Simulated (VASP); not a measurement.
Level of theory: PBE GGA, VASP's PBE PAW potentials (set 64) (plane waves; VASP).

VASP input:

**POSCAR**
```
Al32O47
1.0
  4.8050300000   2.7741860000   8.7441660000
 -4.8050300000   2.7741860000   8.7441660000
  0.0000000000  -5.5483700000   8.7441660000
Al O
32 47
Direct
  0.0734803798   0.0744416962   0.0737729035
  0.4272949193   0.4195401741   0.4372144326
  0.1767661322   0.1785191740   0.1736303448
  0.3240369297   0.3253034204   0.3237991385
  0.0740453081   0.0741258227   0.5733066114
  0.4246966442   0.4258496924   0.9262510159
  0.1754132397   0.1764074938   0.6763768841
  0.3306929287   0.3226012973   0.8125457956
  0.0741003432   0.5733719917   0.0737093426
  0.4256078091   0.9267488559   0.4262781224
  0.1764779284   0.6758992071   0.1763526294
  0.3233896463   0.8242019347   0.3240973801
  0.0736863586   0.5741004984   0.5736316526
  0.4254063095   0.9264289809   0.9266028168
  0.1758713186   0.6761685514   0.6763822194
  0.3236601913   0.8236212321   0.8243327028
  0.5736692076   0.0737549560   0.0742135646
  0.9264105620   0.4263127750   0.4258117917
  0.6760486187   0.1763250821   0.1759035464
  0.8235851228   0.3245846564   0.3236642297
  0.5746053097   0.0725069879   0.5734551624
  0.9257389877   0.4264635644   0.9261888953
  0.6777417081   0.1751248460   0.6766875056
  0.8231015374   0.3243866976   0.8240655482
  0.5714991250   0.5731193122   0.0765056324
  0.9258486994   0.9262063321   0.4259440904
  0.6754650417   0.6764080215   0.1765513400
  0.8237920139   0.8234531441   0.3239399345
  0.5736091159   0.5744886632   0.5738360653
  0.9264850576   0.9261938925   0.9262849953
  0.6756121326   0.6759737920   0.6770103568
  0.8239669985   0.8237419429   0.8243592245
  0.4724731521   0.2774762147   0.1251072185
  0.0271634500   0.2218621802   0.3750522014
  0.1247446946   0.4716410561   0.2786810645
  0.3746813915   0.0287536935   0.2213187554
  0.2779535148   0.1258166217   0.4715051763
  0.2225588851   0.3757957293   0.0269943184
  0.0278625659   0.2220881035   0.8750710169
  0.1248888923   0.4721854895   0.7775841765
  0.3750095321   0.0305863164   0.7210619420
  0.2788243394   0.1259726942   0.9699918624
  0.2214449229   0.3742972360   0.5299889672
  0.4710887054   0.7785125605   0.1254445080
  0.0280633327   0.7218444899   0.3751238426
  0.1244524217   0.9724968023   0.2780571982
  0.3741202753   0.5274727518   0.2230309070
  0.2777998437   0.6249657893   0.4725210801
  0.2215994205   0.8755580032   0.0278862876
  0.4710334343   0.7790451207   0.6253477997
  0.0281729581   0.7219414093   0.8748793921
  0.1252725905   0.9721097127   0.7781997175
  0.3756055349   0.5285074516   0.7199314477
  0.2781179059   0.6252128348   0.9713202046
  0.2215002690   0.8753001657   0.5283172855
  0.9714111744   0.2788156085   0.1248754050
  0.5275491835   0.2213710719   0.3763575978
  0.6241201577   0.4711111718   0.2801100459
  0.8744053916   0.0288155230   0.2224287742
  0.7750591743   0.1267063086   0.4730793004
  0.7210988849   0.3751795650   0.0289400079
  0.9708510980   0.2787474499   0.6249329597
  0.5287378894   0.2223442850   0.8737402945
  0.6241375889   0.4719620942   0.7787168549
  0.8753654336   0.0281090419   0.7216109134
  0.7782144576   0.1250612250   0.9716060577
  0.7193671704   0.3748622182   0.5291471828
  0.9716718409   0.7782502646   0.1251100755
  0.5279116143   0.7221447525   0.3751325564
  0.6247947398   0.9719135535   0.2786679144
  0.8745765493   0.5282902097   0.2221639583
  0.7777936545   0.6247835638   0.4721298362
  0.7211789335   0.8753768675   0.0279935618
  0.9707957005   0.7792311483   0.6249402269
  0.5278282476   0.7227334614   0.8752867128
  0.6233562162   0.9749078631   0.7769403731
  0.8747069426   0.5286315282   0.7218394293
  0.7774154214   0.6253524145   0.9722967404
  0.7216828770   0.8747126938   0.5286359750
```

**INCAR**
```
ALGO = Fast
EDIFF = 1E-6
ENCUT = 400
GGA = PE
ISMEAR = 0
ISPIN = 2
ISYM = 0
LASPH = T
LCHARG = F
LHYPERFINE = T
LORBIT = 11
LREAL = Auto
LWAVE = T
NELECT = 379.0
NELM = 100
NELMIN = 4
NUPDOWN = 1
PREC = Normal
SIGMA = 0.05
SYSTEM = Al32O47
```

File KPOINTS:
```
Automatic mesh
0
G
  1 1 1
0 0 0
```

POTCAR, in this order: Al O (PBE.64 set). Program: vasp_gam. Read from the step before: WAVECAR. The INCAR's line for the spin-polarised start is left out here.

The resulting files:

### OUTCAR
```
 ion  position               nearest neighbor table
   1  0.073  0.074  0.074-  39 1.87  49 1.87  59 1.87  46 1.99  56 1.99  42 2.00   3 2.69  14 2.82
                            22 2.82  26 2.82   7 3.25  19 3.25  11 3.25
   2  0.427  0.420  0.437-  48 1.88  58 1.89  43 1.99  57 2.00  47 2.08   4 2.72  21 2.77  13 2.82
                            25 2.88   8 3.06  20 3.23  12 3.29
   3  0.177  0.179  0.174-  38 1.86  36 1.87  34 1.88  56 1.99  42 1.99  46 2.01   1 2.69  20 2.83
                            12 2.83   8 2.88   9 3.23  17 3.24   5 3.26
   4  0.324  0.325  0.324-  35 1.87  37 1.88  33 1.88  47 1.97  57 1.99  43 2.00   2 2.72  11 2.81
                            19 2.82   7 2.82  18 3.25   6 3.25  10 3.26
   5  0.074  0.074  0.573-  55 1.87  65 1.87  34 1.87  37 1.99  62 1.99  52 2.00   7 2.68  10 2.81
                            18 2.82  30 2.82  23 3.24  15 3.25   3 3.26
   6  0.425  0.426  0.926-  54 1.87  64 1.88  33 1.88  38 1.97  63 1.99  53 2.00   8 2.72   9 2.81
                            17 2.82  29 2.82  16 3.25   4 3.25  24 3.26
   7  0.175  0.176  0.676-  43 1.86  39 1.87  41 1.87  52 1.99  37 1.99  62 2.00   5 2.68  24 2.82
                            16 2.82   4 2.82   1 3.25  13 3.25  21 3.26
   8  0.331  0.323  0.813-  40 1.88  42 1.89  53 1.99  63 2.00  38 2.09   6 2.72  23 2.77  15 2.82
                             3 2.88   2 3.06  14 3.23  22 3.29
   9  0.074  0.573  0.074-  38 1.87  51 1.87  71 1.87  54 1.99  35 2.00  68 2.00  11 2.69   6 2.81
                            18 2.82  30 2.82   3 3.23  15 3.24  27 3.25
  10  0.426  0.927  0.426-  37 1.87  70 1.87  50 1.87  55 1.99  69 1.99  36 2.00  12 2.68   5 2.81
                            17 2.82  29 2.82  28 3.25  16 3.25   4 3.26
  11  0.176  0.676  0.176-  47 1.87  45 1.87  49 1.88  35 1.99  68 2.00  54 2.00   9 2.69   4 2.81
                            16 2.82  28 2.82  25 3.23  13 3.24   1 3.25
  12  0.323  0.824  0.324-  44 1.87  46 1.87  48 1.87  55 1.99  69 1.99  36 1.99  10 2.68  27 2.82
                            15 2.82   3 2.83  14 3.25  26 3.25   2 3.29
  13  0.074  0.574  0.574-  45 1.87  43 1.87  77 1.87  40 1.99  48 1.99  74 2.00  15 2.68  26 2.82
                            22 2.82   2 2.82  11 3.24   7 3.25  31 3.25
  14  0.425  0.926  0.927-  42 1.87  44 1.87  76 1.88  75 1.99  49 1.99  41 1.99  16 2.68   1 2.82
                            21 2.82  25 2.83   8 3.23  12 3.25  32 3.25
  15  0.176  0.676  0.676-  51 1.87  53 1.87  55 1.87  48 1.99  40 1.99  74 2.00  13 2.68  32 2.82
                            12 2.82   8 2.82   9 3.24  29 3.25   5 3.25
  16  0.324  0.824  0.824-  54 1.87  50 1.87  52 1.87  49 1.99  75 1.99  41 2.01  14 2.68  31 2.82
                            11 2.82   7 2.82  30 3.24  10 3.25   6 3.25
  17  0.574  0.074  0.074-  36 1.87  73 1.87  63 1.88  33 1.99  70 1.99  66 1.99  19 2.68  10 2.82
                             6 2.82  30 2.82   3 3.24  23 3.24  27 3.25
  18  0.926  0.426  0.426-  35 1.87  62 1.87  72 1.87  71 1.99  34 1.99  67 2.02  20 2.68   9 2.82
                             5 2.82  29 2.82  28 3.24   4 3.25  24 3.25
  19  0.676  0.176  0.176-  61 1.87  59 1.87  57 1.88  33 1.98  70 1.99  66 1.99  17 2.68  24 2.81
                             4 2.82  28 2.82  25 3.24  21 3.24   1 3.25
  20  0.824  0.325  0.324-  58 1.87  56 1.87  60 1.88  34 1.98  71 1.99  67 1.99  18 2.68  27 2.81
                            23 2.82   3 2.83   2 3.23  22 3.25  26 3.25
  21  0.575  0.073  0.573-  79 1.86  41 1.86  57 1.86  60 1.98  76 1.98  23 2.70   2 2.77  26 2.81
                            14 2.82  31 3.24  19 3.24   7 3.26
  22  0.926  0.426  0.926-  56 1.87  78 1.87  40 1.87  77 1.99  39 1.99  61 1.99  24 2.68   1 2.82
                            13 2.82  25 2.83  32 3.25  20 3.25   8 3.29
  23  0.678  0.175  0.677-  65 1.86  67 1.86  63 1.86  76 1.98  60 1.98  21 2.70   8 2.77  32 2.81
                            20 2.82   5 3.24  17 3.24  29 3.26
  24  0.823  0.324  0.824-  64 1.87  66 1.87  62 1.87  77 1.99  39 1.99  61 1.99  22 2.68  31 2.81
                            19 2.81   7 2.82  30 3.25  18 3.25   6 3.26
  25  0.571  0.573  0.077-  47 1.86  61 1.87  75 1.88  44 1.99  58 1.99  78 2.01  27 2.69  14 2.83
                            22 2.83   2 2.88  11 3.23  19 3.24  31 3.26
  26  0.926  0.926  0.426-  74 1.87  46 1.87  60 1.89  59 1.98  45 1.99  79 1.99  28 2.68  21 2.81
                            13 2.82   1 2.82  12 3.25  20 3.25  32 3.25
  27  0.675  0.676  0.177-  69 1.87  73 1.87  71 1.87  78 1.99  44 1.99  58 2.00  25 2.69  20 2.81
                            12 2.82  32 2.82  17 3.25  29 3.25   9 3.25
  28  0.824  0.823  0.324-  68 1.87  70 1.87  72 1.87  45 1.99  79 2.00  59 2.00  26 2.68  11 2.82
                            19 2.82  31 2.82  18 3.24  30 3.25  10 3.25
  29  0.574  0.574  0.574-  53 1.87  69 1.87  67 1.87  72 1.99  64 1.99  50 1.99  31 2.68  10 2.82
                             6 2.82  18 2.82  27 3.25  15 3.25  23 3.26
  30  0.926  0.926  0.926-  68 1.87  66 1.87  52 1.87  51 1.99  65 2.00  73 2.00  32 2.68   9 2.82
                            17 2.82   5 2.82  16 3.24  28 3.25  24 3.25
  31  0.676  0.676  0.677-  77 1.87  75 1.87  79 1.87  64 1.99  50 1.99  72 2.00  29 2.68  24 2.81
                            16 2.82  28 2.82  21 3.24  13 3.25  25 3.26
  32  0.824  0.824  0.824-  74 1.87  78 1.87  76 1.89  73 1.99  51 1.99  65 1.99  30 2.68  23 2.81
                            15 2.82  27 2.82  22 3.25  26 3.25  14 3.25
  33  0.472  0.277  0.125-   4 1.88   6 1.88  19 1.98  17 1.99
  34  0.027  0.222  0.375-   5 1.87   3 1.88  20 1.98  18 1.99
  35  0.125  0.472  0.279-  18 1.87   4 1.87  11 1.99   9 2.00
  36  0.375  0.029  0.221-  17 1.87   3 1.87  12 1.99  10 2.00
  37  0.278  0.126  0.472-  10 1.87   4 1.88   5 1.99   7 1.99
  38  0.223  0.376  0.027-   3 1.86   9 1.87   6 1.97   8 2.09
  39  0.028  0.222  0.875-   1 1.87   7 1.87  22 1.99  24 1.99
  40  0.125  0.472  0.778-  22 1.87   8 1.88  13 1.99  15 1.99
  41  0.375  0.031  0.721-  21 1.86   7 1.87  14 1.99  16 2.01
  42  0.279  0.126  0.970-  14 1.87   8 1.89   3 1.99   1 2.00
...
```

OSZICAR:
```
       N       E                     dE             d eps       ncg     rms          rms(c)
DAV:   1    -0.575785058221E+03   -0.57579E+03   -0.37185E-06   786   0.783E-03    0.175E-03
RMM:   2    -0.575785058140E+03    0.80774E-07   -0.95702E-07   569   0.233E-03    0.137E-03
RMM:   3    -0.575785058105E+03    0.34575E-07   -0.68181E-07   670   0.152E-03    0.855E-04
RMM:   4    -0.575785058094E+03    0.11583E-07   -0.46331E-08   305   0.510E-04
   1 F= -.57578506E+03 E0= -.57578506E+03  d E =-.135292E-12  mag=     1.0000
```

OUTCAR:
```
------------------------ aborting loop because EDIFF is reached ----------------------------------------
  FORCE on cell =-STRESS in cart. coord.  units (eV):
  Direction    XX          YY          ZZ          XY          YZ          ZX
  --------------------------------------------------------------------------------------
  Total       -1.7860236     -4.5941369     -6.7593231      0.0107011      0.9570694     -0.0004516
  in kB       -4.0916320    -10.5247865    -15.4850485      0.0245154      2.1925667     -0.0010345
  external PRESSURE =     -10.0338223 kB  Pullay stress =       0.0000000 kB
  volume of cell :      699.36
      direct lattice vectors                 reciprocal lattice vectors
     4.805030000  2.774186000  8.744166000     0.104057623  0.060077697  0.038120650
    -4.805030000  2.774186000  8.744166000    -0.104057623  0.060077697  0.038120650
     0.000000000 -5.548370000  8.744166000     0.000000000 -0.120155395  0.038120664
 POSITION                                       TOTAL-FORCE (eV/Angst)
 -----------------------------------------------------------------------------------
     -0.00462      0.00104      1.93854        -0.000273      0.003783     -0.005843
      0.03726     -0.07655     11.22794         0.016138     -0.011112      0.002836
     -0.00842      0.02226      4.62493         0.014619      0.005986     -0.008655
     -0.00609      0.00483      8.50929         0.013429     -0.013403     -0.009900
     -0.00039     -2.76986      6.30872        -0.006069      0.020947      0.018847
     -0.00554     -2.77961     15.53661         0.003346     -0.006473      0.003486
     -0.00478     -2.77677      8.99073         0.017011     -0.002079     -0.010276
      0.03888     -2.69595     12.81755        -0.007236     -0.000484     -0.006497
     -2.39902      1.38724      6.30613        -0.000108      0.007565      0.016582
     -2.40800      1.38654     15.55268        -0.007862      0.017251      0.008619
     -2.39973      1.38618      8.99538        -0.004007      0.007756     -0.016232
     -2.40642      1.38542     12.86869        -0.015387      0.008598      0.008290
     -2.40450     -1.38564     10.68029         0.003108     -0.012369      0.012359
     -2.40743     -1.39089     19.92304        -0.009017     -0.000859     -0.008082
     -2.40394     -1.38910     13.36478        -0.005572      0.012467     -0.000958
     -2.40233     -1.39093     17.24012        -0.014038      0.000860     -0.000223
      2.40210      1.38431      6.31012        -0.011167     -0.004738      0.009521
      2.40298      1.39014     15.55181        -0.008594     -0.020058     -0.001704
      2.40119      1.38867      8.99143         0.003606     -0.016659      0.003305
      2.39771      1.38943     12.86996        -0.001848      0.002082     -0.005161
      2.41260     -1.38653     10.67284         0.001560     -0.008147      0.000686
      2.39903     -1.38758     19.92263        -0.000496      0.001828      0.000044
      2.41509     -1.38850     13.37467        -0.001789      0.005473     -0.004812
      2.39634     -1.38887     17.23959         0.011601      0.001926     -0.013582
     -0.00779      2.75090     10.67771         0.002921     -0.013892      0.012045
     -0.00172      2.77465     19.91920         0.014882      0.014085      0.001462
     -0.00453      2.77078     13.36480        -0.000766     -0.004899      0.002205
      0.00163      2.77243     17.23637        -0.007066      0.004967     -0.006526
     -0.00423      0.00118     15.05688         0.011389      0.002606     -0.004245
      0.00140      0.00030     24.29972         0.010620      0.000480      0.017906
     -0.00174     -0.00675     17.73838         0.006642     -0.001375     -0.011702
      0.00108     -0.00280     21.61617        -0.003426      0.001126     -0.004864
      0.93697      1.38636      7.65164        -0.008948      0.008646     -0.011010
     -0.93553     -1.39008      5.45704        -0.001686      0.022605      0.018020
     -1.66685      0.10826      7.65173         0.008365      0.005007      0.023274
      1.66219     -0.10875      5.46295        -0.004255      0.013611     -0.001633
      0.73102     -1.49595      7.65355        -0.008620      0.002605      0.000567
     -0.73631      1.51017      5.46815        -0.009679      0.014044     -0.001180
     -0.93326     -4.16181      9.83738        -0.012856     -0.009894     -0.009126
     -1.66877     -2.65793     12.02024        -0.002084      0.005924      0.006038
      1.65496     -2.87552      9.85168         0.007952     -0.000440      0.009163
      0.73446     -4.25889     12.02138         0.006376      0.002530     -0.006045
     -0.73446     -1.28788      9.84358        -0.020302     -0.000619      0.001514
     -1.47718      2.77061     12.02363         0.008775      0.006064     -0.008812
     -3.33364     -0.00094      9.83746        -0.004209     -0.001362      0.006430
     -4.07488      1.50038     12.02328        -0.002380      0.021835     -0.006558
     -0.73686      1.26373      9.83390        -0.010854     -0.015613      0.005141
     -1.66814     -0.11728     12.02574        -0.015407      0.003261      0.000982
     -3.14229      2.88900      9.83757        -0.001888     -0.016545      0.003069
     -1.48001     -0.00171     16.39904         0.015134     -0.008220      0.004706
     -3.33358     -2.77320     14.20922        -0.004475     -0.008248     -0.014561
     -4.06908     -1.27340     16.40040        -0.003768      0.003406     -0.011618
     -0.73470     -1.48627     14.20091         0.002232     -0.003517      0.020946
     -1.66780     -2.88324     16.39226         0.011204      0.001857      0.003994
     -3.14153      0.11143     14.21030         0.008418     -0.011200     -0.025186
      3.32794      2.77551     12.02412         0.003902      0.004150     -0.001834
      1.47120     -0.01053      9.83962         0.003104     -0.012206      0.012686
      0.73521      1.48422     12.02621        -0.004957     -0.008692      0.000429
      4.06308      1.27159      9.84287         0.000024      0.001480     -0.005180
      3.11535     -0.12315     12.02187         0.003711     -0.012059      0.012111
      1.66215      2.88071      9.83910        -0.003312      0.006799      0.014072
      3.32558     -0.00074     16.39121        -0.002041      0.005620      0.011415
      1.47223     -2.76419     14.20772         0.006454      0.018089     -0.012290
      0.73121     -1.27982     16.39371        -0.013174      0.001686     -0.004674
      4.07109     -1.49736     14.21002         0.004352     -0.012353     -0.004166
      3.13842     -2.88498     16.39428        -0.000993     -0.005909     -0.011420
      1.65536      0.09969     14.19507         0.003217      0.011203      0.005183
      0.92940      4.16045     16.39559        -0.013386     -0.000648     -0.001198
     -0.93330      1.38651     14.21092        -0.000140      0.006294      0.005382
     -1.66792      2.88341     16.39860         0.015319      0.005084     -0.005038
      1.66392      2.65917     14.20954        -0.019825     -0.006056     -0.004337
      0.73522      1.27146     16.39275         0.014920     -0.001989     -0.014005
     -0.74093      4.27382     14.20533         0.002563      0.018850     -0.007261
      0.92047      1.38750     20.76711        -0.002598     -0.017224      0.012107
     -0.93653     -1.38712     18.58877         0.009983     -0.009056     -0.003074
     -1.68922      0.12313     20.76918         0.017587     -0.009364     -0.001584
      1.66290     -0.11191     18.58291        -0.007965     -0.019202     -0.009181
      0.73067     -1.50312     20.76796        -0.009203     -0.005684      0.003257
     -0.73531      1.49563     18.58163         0.009260      0.002216      0.001553
 -----------------------------------------------------------------------------------
    total drift:                               -0.026056     -0.013267     -0.001075
  FREE ENERGIE OF THE ION-ELECTRON SYSTEM (eV)
  ---------------------------------------------------
  free  energy   TOTEN  =      -575.7850580937 eV

  energy  without entropy=     -575.7850580937  energy(sigma->0) =     -575.78505809

 total charge

# of ion       s       p       d       tot
------------------------------------------
    1        0.314   0.386   0.000   0.700
    2        0.326   0.362   0.000   0.688
    3        0.314   0.384   0.000   0.697
    4        0.313   0.386   0.000   0.699
    5        0.315   0.386   0.000   0.701
...
```
(Selected blocks of OUTCAR.)

At this cut-off the stress carries a Pulay error, which pulls relaxed volumes low. The cell is charged, with a uniform compensating background.  The supercell is sampled at Γ alone, which is coarse: total energies, pressure and levels can be off, energies of defects by several tenths of an eV. The run has a spin-polarised start.

The cell is a 2×2×2 supercell of corundum (α-Al2O3) with one oxygen vacancy, charge -1. The extra electron is not bound at the vacancy: its spin is spread over the whole cell, as in a conduction-band state, so this is not a localised -1 defect state.
